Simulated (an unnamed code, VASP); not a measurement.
# Ti (Ti(0001)) in two plane-wave programs, part 2 of 2

Wanted: the spread between two codes on one cell, functional and k mesh. The cell is taken from a series of runs on this material, whose earlier steps may have relaxed, scaled, displaced or heated it; both programs get it as it stands.

VASP 6.6.1 and the unnamed code.

So far: Starting point; VASP: single point, LDA; the unnamed code: single point, LDA; Comparison; the unnamed code: single point, PBEsol.

### 6. VASP: single point, PBEsol

Level of this step: PBEsol; plane waves and PAW (Ti_sv) (VASP).

The same cell, functional, mesh and smearing now go to VASP, with its own data sets and cutoff.

File INCAR:

```
SYSTEM = Ti
PREC = Accurate
ENCUT = 400
EDIFF = 1E-06
NELM = 120
ISMEAR = -1
SIGMA = 0.1
LREAL = .FALSE.
ALGO = Normal
GGA = PS
NBANDS = 52
LASPH = .TRUE.
LORBIT = 11
LWAVE = .FALSE.
LCHARG = .FALSE.
ISIF = 2
LDIPOL = .TRUE.
IDIPOL = 3
DIPOL = 0.5 0.5 0.5
LVHAR = .TRUE.
GGA_COMPAT = .FALSE.
NELMDL = -8
KPAR = 2
```

File POSCAR:

```
Ti
1.0
    2.9500000000      0.0000000000      0.0000000000
    1.4750000000      2.5547749412      0.0000000000
    0.0000000000      0.0000000000     32.0538000000
Ti
7
Direct
    0.0000000000      0.0000000000      0.2807779421
    0.6666666667      0.6666666667      0.3538519614
    0.0000000000      0.0000000000      0.4269259807
    0.6666666667      0.6666666667      0.5000000000
    0.0000000000      0.0000000000      0.5730740193
    0.6666666667      0.6666666667      0.6461480386
    0.0000000000      0.0000000000      0.7192220579
```

File KPOINTS:

```
Automatic mesh
0
Gamma
16 16 1
0 0 0
```

Potentials, in the order of the species: Ti_sv (PBE family, release 64).

Run with:

```sh
mpirun -np 2 vasp_std
```

Numbers of over 12 decimals in the logs are rounded to 6 here.

The program printed:

```text
[banner, memory and clock lines left out]
running    2 mpi-ranks, on    1 nodes
[...]
[... a notice as in an earlier step ...]

 LDA part: xc-table for (Slater+PW92), standard interpolation
 POSCAR, INCAR and KPOINTS ok, starting setup
[...]
entering main loop
       N       E                     dE             d eps       ncg     rms          rms(c)
DAV:   1     0.101592646950E+04    0.10159E+04   -0.41112E+04  3480   0.150E+03
DAV:   2     0.835517992656E+02   -0.93237E+03   -0.91598E+03  3212   0.513E+02
DAV:   3    -0.389977326148E+02   -0.12255E+03   -0.11916E+03  5012   0.165E+02
DAV:   4    -0.642106642127E+02   -0.25213E+02   -0.24945E+02  4712   0.590E+01
[...]
DAV:  35    -0.562333858214E+02   -0.25436E-05   -0.25133E-07  1868   0.234E-03    0.842E-04
DAV:  36    -0.562333869131E+02   -0.10917E-05   -0.14299E-07  1836   0.157E-03    0.722E-04
DAV:  37    -0.562333874188E+02   -0.50567E-06   -0.10092E-07  1836   0.107E-03
   1 F= -.56233387E+02 E0= -.56037162E+02  d E =-.392451E+00
```

Hardware: 2 MPI ranks of Intel Xeon 6975P-C (Granite Rapids), shared host.

OUTCAR, selected parts (step 6):

```text
  Total       -6.4469558     -6.4469558     -6.4843323      0.0000000      0.0000000      0.0000000
  in kB      -42.7573802    -42.7573802    -43.0052681      0.0000000      0.0000000      0.0000000
  external PRESSURE =     -42.8400095 kB  Pullay stress =       0.0000000 kB

 POSITION                                       TOTAL-FORCE (eV/Angst)
 -----------------------------------------------------------------------------------
      0.00000      0.00000      9.00000        -0.000000     -0.000000      0.759776
      2.95000      1.70318     11.34230        -0.000000      0.000000     -0.547368
      0.00000      0.00000     13.68460        -0.000000     -0.000000      0.074462
      2.95000      1.70318     16.02690         0.000000     -0.000000      0.000000
      0.00000      0.00000     18.36920        -0.000000     -0.000000     -0.074462
      2.95000      1.70318     20.71150         0.000000      0.000000      0.547368
      0.00000      0.00000     23.05380        -0.000000     -0.000000     -0.759776
 -----------------------------------------------------------------------------------
    total drift:                               -0.000002     -0.000001     -0.000000

  FREE ENERGIE OF THE ION-ELECTRON SYSTEM (eV)
  ---------------------------------------------------
  free  energy   TOTEN  =       -56.2333874188 eV

  energy  without entropy=      -55.8409364202  energy(sigma->0) =      -56.03716192

[... 2 parts as in an earlier step ...]

[... 1 further part left out ...]
[key lines of the parts left out:]
E-fermi :   2.0268
```

### 7. Comparison

What differs besides the data sets and the points named for the pairs above, as far as they apply: the unnamed code makes its cores anew for this functional, VASP keeps those of its PBE data sets. Total energies have different zeros and are not compared.

The two programs side by side:

| quantity | unnamed code | VASP | difference |
| --- | --- | --- | --- |
| work function, lower of the two faces (eV) | 4.48 | 4.48 | 0.00 |
| work function, higher of the two faces (eV) | 4.48 | 4.48 | 0.00 |

### 8. VASP: single point, RPBE

With cell and atoms fixed, the geometry can't cause a difference; cores, projectors, grids and the points listed under the comparison can.

Edit INCAR of step 6 so:

```diff
@@ -9,3 +9,3 @@
 ALGO = Normal
-GGA = PS
+GGA = RP
 NBANDS = 52
```

POSCAR is that of step 6.

KPOINTS is that of step 6.

Run with:

```sh
mpirun -np 2 vasp_std
```

The program printed:

```text
[... set-up lines as in an earlier step ...]
 entering main loop
       N       E                     dE             d eps       ncg     rms          rms(c)
DAV:   1     0.102145381432E+04    0.10215E+04   -0.41244E+04  3488   0.150E+03
DAV:   2     0.915663442918E+02   -0.92989E+03   -0.91345E+03  3216   0.513E+02
DAV:   3    -0.315221522225E+02   -0.12309E+03   -0.11970E+03  5004   0.165E+02
DAV:   4    -0.567080472612E+02   -0.25186E+02   -0.24914E+02  4696   0.593E+01
[...]
DAV:  33    -0.503687499753E+02   -0.13425E-05   -0.26144E-07  1860   0.150E-03    0.567E-04
DAV:  34    -0.503687518144E+02   -0.18391E-05   -0.24779E-07  1872   0.146E-03    0.613E-04
DAV:  35    -0.503687522286E+02   -0.41418E-06   -0.15552E-07  1824   0.145E-03
   1 F= -.50368752E+02 E0= -.50174719E+02  d E =-.388067E+00
```

From OUTCAR (step 8):

```text
  Total       -0.9631237     -0.9631237     -1.6470685      0.0000000      0.0000000      0.0000000
  in kB       -6.3876114     -6.3876114    -10.9236574      0.0000000      0.0000000      0.0000000
  external PRESSURE =      -7.8996267 kB  Pullay stress =       0.0000000 kB

 POSITION                                       TOTAL-FORCE (eV/Angst)
 -----------------------------------------------------------------------------------
      0.00000      0.00000      9.00000         0.000000      0.000000      0.405754
      2.95000      1.70318     11.34230        -0.000000      0.000000     -0.543319
      0.00000      0.00000     13.68460         0.000000      0.000000      0.078692
      2.95000      1.70318     16.02690        -0.000000     -0.000000     -0.000000
      0.00000      0.00000     18.36920         0.000000      0.000000     -0.078692
      2.95000      1.70318     20.71150         0.000000      0.000000      0.543319
      0.00000      0.00000     23.05380         0.000000      0.000000     -0.405754
 -----------------------------------------------------------------------------------
    total drift:                               -0.000002     -0.000001     -0.000000

  FREE ENERGIE OF THE ION-ELECTRON SYSTEM (eV)
  ---------------------------------------------------
  free  energy   TOTEN  =       -50.3687522286 eV

  energy  without entropy=      -49.9806856492  energy(sigma->0) =      -50.17471894

[... 2 parts as in an earlier step ...]

[... 1 further part left out ...]
[key lines of the parts left out:]
E-fermi :   2.2404
```

### 9. The unnamed code: single point, RPBE

The same cell, functional, mesh and smearing now go to the unnamed code, which takes its cutoff from its data sets.

The cell is taken from a series of runs on this material, whose earlier steps may have relaxed, scaled, displaced or heated it; both programs get it as it stands.

File input.yaml:

```yaml
crystal:
  lattice:
    - [2.95, 0.0, 0.0]
    - [1.475, 2.5547749412, 0.0]
    - [0.0, 0.0, 32.0538]
  atoms:
    - { symbol: Ti, position: [0.0, 0.0, 0.2807779421] }
    - { symbol: Ti, position: [0.6666666667, 0.6666666667, 0.3538519614] }
    - { symbol: Ti, position: [0.0, 0.0, 0.4269259807] }
    - { symbol: Ti, position: [0.6666666667, 0.6666666667, 0.5] }
    - { symbol: Ti, position: [0.0, 0.0, 0.5730740193] }
    - { symbol: Ti, position: [0.6666666667, 0.6666666667, 0.6461480386] }
    - { symbol: Ti, position: [0.0, 0.0, 0.7192220579] }
kpoints:
  mp_grid: { grid: [16, 16, 1] }
hamiltonian:
  xc: rpbe
scf:
  occupations: { method: fermi_dirac, width: 0.1 }
  convergence: { dr2_threshold: 1.0e-09 }
efield:
  axis: 3
  dipole_correction: true
  ramp_position: 0.97
  ramp_width: 0.06
output:
  write_potential: true
  write_density: true
  volumetric_format: npy
```

Run with:

```sh
dft run input.yaml --threads 2 --pin off --max-ram 3072MiB --backend cpu --events-out ev --progress --plain --runs-dir out
```

The program printed:

```text
[...]
Crystal: 7 atoms, lattice volume = 241.576 Å³
Basis set: ecut = 420 eV, 4655 PW (Γ)
Bands: 51, of which v1, the nominal top of the filled ones, is band 42 counted from 1 (41 counted from 0)
Symmetry: 6 space group operations
k-points: 30 of 256 (time reversal used)
[...]
k-point 0: bands = [... 38 lower, 5.0440, 5.1735, 5.3557, 5.4267, 5.4515, 5.4515, 5.4718, 5.4718, ... 5 higher]
  k-point 1: bands = [... 38 lower, 4.9593, 5.1095, 5.1912, 5.3484, 5.3503, 5.4057, 5.4400, 5.5113, ... 5 higher]
  k-point 2: bands = [... 38 lower, 4.7282, 4.8568, 5.0375, 5.1044, 5.1339, 5.2167, 5.3518, 5.5246, ... 5 higher]
  k-point 29: bands = [... 38 lower, 3.7874, 4.1056, 4.1491, 4.5426, 4.6553, 4.7364, 4.8733, 4.8909, ... 5 higher]
[key lines of the parts left out:]
SCF converged after 10 iterations
Free energy (F): -17526.615779 eV
Fermi energy:    4.774103 eV
Dipole field:    D = 0.000000 V/Å  (p = 0.000000 e·Å, saw-weighted, corrected)
Work function:   Φ+ = 4.2980 eV   Φ− = 4.2980 eV
```

It took 60 s on 2 threads of Arm Neoverse N1, shared host.

### 10. Differences

Compared:

| quantity | unnamed code | VASP | difference |
| --- | --- | --- | --- |
| work function, lower of the two faces (eV) | 4.30 | 4.30 | 0.00 |
| work function, higher of the two faces (eV) | 4.30 | 4.30 | 0.00 |

### 11. Summary of results

| Item | Value |
| --- | --- |
| difference in work function, lower of the two faces (single point, LDA) | 0.0028 eV |
| difference in work function, lower of the two faces (single point, PBEsol) | 0.0027 eV |
| difference in work function, higher of the two faces (single point, RPBE) | 0.0014 eV |

The difference in work function, lower of the two faces is 0.0028 eV (single point, LDA). 1 further run of this series is not shown here. Such differences can come from data sets, numerical settings and the points named under the comparisons, not from the functional's error against experiment.

[Lines on the potential files, build, host, timing and source positions are cut from VASP's logs without a mark.]

[Logs are printed without paths, hosts, clocks, repeated set-up lines and the standing remarks that a program may print on its own settings, such as how far it seeks lower states.]

[Hosts, paths, dates, database ids (printed as entryN), source tags and the programs' standing remarks are cut or masked in the printed files.]
